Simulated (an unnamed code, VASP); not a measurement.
# Cross-check of Al7Cu (Al(100)-c(2x2)-Cu surface alloy) between VASP and the unnamed code, part 2 of 2

One calculation is typed for both programs; each brings its own data sets. How far apart do they land? Of the first pair: The structure shown is the start of the unnamed-code relaxation below; VASP solves that cell, so the two are compared at the walk's first step.

VASP 6.6.1 and the unnamed code.

So far. Step 4 (Comparison): The forces differ by 4.3 meV/Å r.m.s., which is 1.5 % of the r.m.s. force of 0.294 eV/Å (both taken over all components). Where the cell holds vacuum, a pressure given here is an average over it and none of the material.

**5. The unnamed code: relaxation, LDA**

This run makes the geometry at which the two programs are then compared.

The structure compared here is the end of the unnamed-code relaxation.

This is the run of step 2 again, met here at its other cell.

**6. VASP: single point, LDA, relaxed atoms in a fixed cell, pair 2**

The same cell, functional (in two slightly different forms), mesh and smearing now go to VASP, with its own data sets.

Contents of INCAR:

```
SYSTEM = Al7Cu
PREC = Accurate
ENCUT = 520
EDIFF = 1E-06
NELM = 120
ISMEAR = -1
SIGMA = 0.1
LREAL = .FALSE.
ALGO = Normal
GGA = PW92
NBANDS = 24
LASPH = .TRUE.
LORBIT = 11
LWAVE = .FALSE.
LCHARG = .FALSE.
ISIF = 2
LDIPOL = .TRUE.
IDIPOL = 3
DIPOL = 0.5 0.5 0.487
LVHAR = .TRUE.
GGA_COMPAT = .FALSE.
NELMDL = -8
KPAR = 2
```

Contents of POSCAR:

```
Al7Cu
1.0
    4.0500000000      0.0000000000      0.0000000000
    0.0000000000      4.0500000000      0.0000000000
    0.0000000000      0.0000000000     23.5510000000
Al Cu
7 1
Direct
    0.0000000000      0.5000000000      0.3609188569
    0.5000000000      0.0000000000      0.3609188569
    0.0000000000      0.0000000000      0.4469024670
    0.5000000000      0.5000000000      0.4469024670
    0.0000000000      0.5000000000      0.5337746468
    0.5000000000      0.0000000000      0.5337746468
    0.0000000000      0.0000000000      0.6161374490
    0.5000000000      0.5000000000      0.5965643797
```

Contents of KPOINTS:

```
Automatic mesh
0
Gamma
7 7 1
0 0 0
```

PAW data sets: Al and Cu (LDA family, release 64).

Run with:

```bash
mpirun -np 2 vasp_std
```

Numbers of over 12 decimals in the logs are rounded to 6 here.

Output:

```text
[banner, memory and clock lines left out]
running    2 mpi-ranks, on    1 nodes
[...]
[... a notice as in an earlier step ...]

 LDA part: xc-table for (Slater(with rela. corr.)+PW92), standard interpolation
 POSCAR, INCAR and KPOINTS ok, starting setup
[...]
entering main loop
       N       E                     dE             d eps       ncg     rms          rms(c)
DAV:   1     0.155008044594E+03    0.15501E+03   -0.10047E+04   480   0.991E+02
DAV:   2    -0.244654035627E+02   -0.17947E+03   -0.16655E+03   600   0.207E+02
DAV:   3    -0.344275163639E+02   -0.99621E+01   -0.95482E+01   632   0.562E+01
DAV:   4    -0.349454580029E+02   -0.51794E+00   -0.51618E+00   760   0.160E+01
[...]
DAV:  27    -0.315137034125E+02   -0.49669E-05   -0.41412E-07   440   0.162E-02    0.600E-04
DAV:  28    -0.315137045075E+02   -0.10949E-05   -0.44218E-08   376   0.307E-03    0.943E-05
DAV:  29    -0.315137053351E+02   -0.82760E-06   -0.39807E-08   368   0.131E-03
   1 F= -.31513705E+02 E0= -.31460182E+02  d E =-.107047E+00
```

Hardware: 2 MPI ranks of Intel Xeon Platinum 8259CL at 2.50GHz (Skylake/Cascade Lake), shared host.

Parts of OUTCAR (step 6):

```text
  Total       -7.1529797     -7.1529797      0.2115596      0.0000000      0.0000000      0.0000000
  in kB      -29.6673103    -29.6673103      0.8774530      0.0000000      0.0000000      0.0000000
  external PRESSURE =     -19.4857226 kB  Pullay stress =       0.0000000 kB

 POSITION                                       TOTAL-FORCE (eV/Angst)
 -----------------------------------------------------------------------------------
      0.00000      2.02500      8.50000         0.000000     -0.000000     -0.040238
      2.02500      0.00000      8.50000        -0.000000     -0.000000     -0.040238
      0.00000      0.00000     10.52500         0.000000     -0.000000      0.100355
      2.02500      2.02500     10.52500         0.000000      0.000000     -0.017634
      0.00000      2.02500     12.57093         0.000000     -0.000000     -0.023448
      2.02500      0.00000     12.57093         0.000000     -0.000000     -0.023448
      0.00000      0.00000     14.51065        -0.000000     -0.000000      0.003511
      2.02500      2.02500     14.04969         0.000000     -0.000000      0.041140
 -----------------------------------------------------------------------------------
    total drift:                                0.000000      0.000000      0.002099

  FREE ENERGIE OF THE ION-ELECTRON SYSTEM (eV)
  ---------------------------------------------------
  free  energy   TOTEN  =       -31.5137053351 eV

  energy  without entropy=      -31.4066583082  energy(sigma->0) =      -31.46018182

[... 2 parts as in an earlier step ...]

[... 1 further part left out ...]
[key lines of the parts left out:]
E-fermi :  -0.4099
```

**7. Side by side**

What differs besides the data sets and the points named for the pairs above, as far as they apply: the data sets hold 40 valence electrons in the unnamed code (on its default PAW (the set named soft_2) files) and 32 in VASP. Total energies have different zeros and are not compared.

The two programs side by side:

```tsv
quantity	unnamed code	VASP	difference
work function, lower of the two faces (eV)	4.53	4.53	0.00
work function, higher of the two faces (eV)	4.56	4.56	0.00
```

Forces (eV/Å; atoms numbered as in POSCAR):

```tsv
atom	unnamed code x, y, z	VASP x, y, z
Al1	0.000, 0.000, -0.037	0.000, 0.000, -0.040
Al2	0.000, 0.000, -0.037	0.000, 0.000, -0.040
Al3	0.000, 0.000, 0.102	0.000, 0.000, 0.100
Al4	0.000, 0.000, -0.019	0.000, 0.000, -0.018
Al5	0.000, 0.000, -0.009	0.000, 0.000, -0.023
Al6	0.000, 0.000, -0.009	0.000, 0.000, -0.023
Al7	0.000, 0.000, 0.004	0.000, 0.000, 0.004
Cu8	0.000, 0.000, 0.005	0.000, 0.000, 0.041
```

The forces differ by 8.6 meV/Å r.m.s., which is 32.9 % of the r.m.s. force of 0.026 eV/Å (both taken over all components). Where the cell holds vacuum, a pressure given here is an average over it and none of the material.

**8. VASP: single point, LDA, pair 3**

With cell and atoms fixed, the geometry can't cause a difference; cores, projectors, grids and the points listed under the comparison can.

Changes to INCAR since step 6:

```diff
@@ -6,3 +6,3 @@
 ISMEAR = -1
-SIGMA = 0.1
+SIGMA = 0.05
 LREAL = .FALSE.
```

POSCAR is that of step 6.

Contents of KPOINTS:

```
Automatic mesh
0
Gamma
16 16 1
0 0 0
```

Run with:

```bash
mpirun -np 2 vasp_std
```

Output:

```text
[... set-up lines as in an earlier step ...]
 entering main loop
       N       E                     dE             d eps       ncg     rms          rms(c)
DAV:   1     0.158053272422E+03    0.15805E+03   -0.10117E+04  2160   0.997E+02
DAV:   2    -0.245024923536E+02   -0.18256E+03   -0.16951E+03  2656   0.209E+02
DAV:   3    -0.344267078177E+02   -0.99242E+01   -0.94205E+01  2816   0.573E+01
DAV:   4    -0.349202462937E+02   -0.49354E+00   -0.49138E+00  3344   0.156E+01
[...]
DAV:  26    -0.314520508399E+02   -0.81508E-05   -0.49898E-07  1888   0.116E-02    0.299E-04
DAV:  27    -0.314520539874E+02   -0.31475E-05   -0.16526E-07  1768   0.419E-03    0.408E-04
DAV:  28    -0.314520547350E+02   -0.74761E-06   -0.52118E-08  1736   0.354E-03
   1 F= -.31452055E+02 E0= -.31438662E+02  d E =-.267850E-01
```

OUTCAR, selected parts (step 8):

```text
  Total       -6.7457516     -6.7457516     -0.6969151      0.0000000     -0.0000000      0.0000000
  in kB      -27.9783132    -27.9783132     -2.8904871      0.0000000     -0.0000000      0.0000000
  external PRESSURE =     -19.6157045 kB  Pullay stress =       0.0000000 kB

 POSITION                                       TOTAL-FORCE (eV/Angst)
 -----------------------------------------------------------------------------------
      0.00000      2.02500      8.50000        -0.000000     -0.000000      0.073290
      2.02500      0.00000      8.50000        -0.000000     -0.000000      0.073290
      0.00000      0.00000     10.52500        -0.000000     -0.000000      0.053496
      2.02500      2.02500     10.52500        -0.000000     -0.000000     -0.044038
      0.00000      2.02500     12.57093        -0.000000     -0.000000     -0.061783
      2.02500      0.00000     12.57093        -0.000000     -0.000000     -0.061783
      0.00000      0.00000     14.51065        -0.000000     -0.000000     -0.036731
      2.02500      2.02500     14.04969         0.000000      0.000000      0.004260
 -----------------------------------------------------------------------------------
    total drift:                                0.000000      0.000000      0.002125

  FREE ENERGIE OF THE ION-ELECTRON SYSTEM (eV)
  ---------------------------------------------------
  free  energy   TOTEN  =       -31.4520547350 eV

  energy  without entropy=      -31.4252697094  energy(sigma->0) =      -31.43866222

[... 1 part as in an earlier step ...]

[... 2 further parts left out ...]
[key lines of the parts left out:]
E-fermi :  -0.4271
```

**9. The unnamed code: single point, LDA, pair 3**

The same cell, functional (in two slightly different forms), mesh and smearing now go to the unnamed code, which takes its cutoff from its data sets.

The cell is taken from a series of runs on this material, whose earlier steps may have relaxed, scaled, displaced or heated it; both programs get it as it stands.

Contents of input.yaml:

```yaml
crystal:
  lattice:
    - [4.05, 0.0, 0.0]
    - [0.0, 4.05, 0.0]
    - [0.0, 0.0, 23.551]
  atoms:
    - { symbol: Al, position: [0.0, 0.5, 0.3609188569] }
    - { symbol: Al, position: [0.5, 0.0, 0.3609188569] }
    - { symbol: Al, position: [0.0, 0.0, 0.446902467] }
    - { symbol: Al, position: [0.5, 0.5, 0.446902467] }
    - { symbol: Al, position: [0.0, 0.5, 0.5337746468] }
    - { symbol: Al, position: [0.5, 0.0, 0.5337746468] }
    - { symbol: Al, position: [0.0, 0.0, 0.616137449] }
    - { symbol: Cu, position: [0.5, 0.5, 0.5965643797] }
kpoints:
  mp_grid: { grid: [16, 16, 1] }
hamiltonian:
  xc: lda
scf:
  occupations: { method: fermi_dirac, width: 0.05 }
  convergence: { dr2_threshold: 1.0e-09 }
  n_extra_bands: 18
efield:
  axis: 3
  dipole_correction: true
  ramp_position: 0.97
  ramp_width: 0.06
output:
  band_densities:
    - { e_range: [-0.2, 0] }
    - { e_range: [-0.7, 0] }
    - { e_range: [-1.5, 0] }
    - { e_range: [0, 0.2] }
    - { e_range: [0, 0.7] }
    - { e_range: [0, 1.5] }
    - { e_range: [-2.0, -1.8] }
    - { e_range: [-1.8, -1.6] }
    - { e_range: [-1.6, -1.4] }
    - { e_range: [-1.4, -1.2] }
    - { e_range: [-1.2, -1.0] }
    - { e_range: [-1.0, -0.8] }
    - { e_range: [-0.8, -0.6] }
    - { e_range: [-0.6, -0.4] }
    - { e_range: [-0.4, -0.2] }
    - { e_range: [0.2, 0.4] }
    - { e_range: [0.4, 0.6] }
    - { e_range: [0.6, 0.8] }
    - { e_range: [0.8, 1.0] }
    - { e_range: [1.0, 1.2] }
    - { e_range: [1.2, 1.4] }
    - { e_range: [1.4, 1.6] }
    - { e_range: [1.6, 1.8] }
    - { e_range: [1.8, 2.0] }
  band_residual_tolerance: 0.0001
  dos: { projected: true, e_range: [-5, 4] }
  write_potential: true
  write_density: true
  volumetric_format: npy
```

Run with:

```bash
dft run input.yaml --threads 2 --pin off --max-ram 3072MiB --backend cpu --events-out ev --progress --plain --runs-dir out
```

Output:

```text
[...]
Crystal: 8 atoms, lattice volume = 386.295 Å³
Basis set: ecut = 420 eV, 7575 PW (Γ)
Bands: 38, of which v1, the nominal top of the filled ones, is band 20 counted from 1 (19 counted from 0)
Symmetry: 8 space group operations
[...]
k-points: 45 of 256
[...]
e_range: [1.2, 1.4]                           0.523438             2.8e-5           0
  e_range: [1.4, 1.6]                           0.671875             3.4e-5           0
  e_range: [1.6, 1.8]                           0.843750             3.0e-5           0
  e_range: [1.8, 2]                             0.750000             2.2e-5           0
[key lines of the parts left out:]
SCF converged after 10 iterations
Free energy (F): -10143.301473 eV
Fermi energy:    -0.171427 eV
Dipole field:    D = -0.002543 V/Å  (p = -0.005429 e·Å, saw-weighted, corrected)
Work function:   Φ+ = 4.5821 eV   Φ− = 4.5222 eV
```

Wall time 88 s (2 threads of Arm Neoverse N1, shared host); peak memory 1 GiB.

Between step 7 and this run (density of states and width 0.05) the value for the work function top moves from 4.56 to 4.58.

**10. Side by side**

What differs besides the data sets and the points named for the pairs above, as far as they apply: the data sets hold 40 valence electrons in the unnamed code (on its default PAW (the set named soft_2) files) and 32 in VASP. Total energies have different zeros and are not compared.

Both answers:

```tsv
quantity	unnamed code	VASP	difference
work function, lower of the two faces (eV)	4.52	4.53	0.00
work function, higher of the two faces (eV)	4.58	4.58	0.00
```

Where the cell holds vacuum, a pressure given here is an average over it and none of the material.

**11. Summary of results**

| Quantity | Value |
| --- | --- |
| r.m.s. force difference (single point, LDA, start cell, pair 1) | 1.5 % of the r.m.s. force |
| difference in work function, lower of the two faces (single point, LDA, relaxed atoms in a fixed cell, pair 2) | -0.0021 eV |
| r.m.s. force difference (single point, LDA, relaxed atoms in a fixed cell, pair 2) | 8.6 meV/Å |
| difference in work function, lower of the two faces (single point, LDA, pair 3) | -0.0029 eV |

What this shows: The r.m.s. force difference is 8.6 meV/Å (single point, LDA, relaxed atoms in a fixed cell, pair 2), within the 12 meV/Å picked in this series as the mark of a large difference. The data sets hold unlike numbers of valence electrons (40 in the unnamed code and 32 in VASP), so part of the differences may come from the potentials. Pairs 2 and 3 hold one cell, so they aren't independent. Such differences can come from data sets, numerical settings and the points named under the comparisons, not from the functional's error against experiment.

[Lines on the potential files, build, host, timing and source positions are cut from VASP's logs without a mark.]

[Logs are printed without paths, hosts, clocks, repeated set-up lines and the standing remarks that a program may print on its own settings, such as how far it seeks lower states.]

[Hosts, paths, dates, database ids (printed as entryN), source tags and the programs' standing remarks are cut or masked in the printed files.]

[VASP runs that did not converge can be left out without a line of their own.]
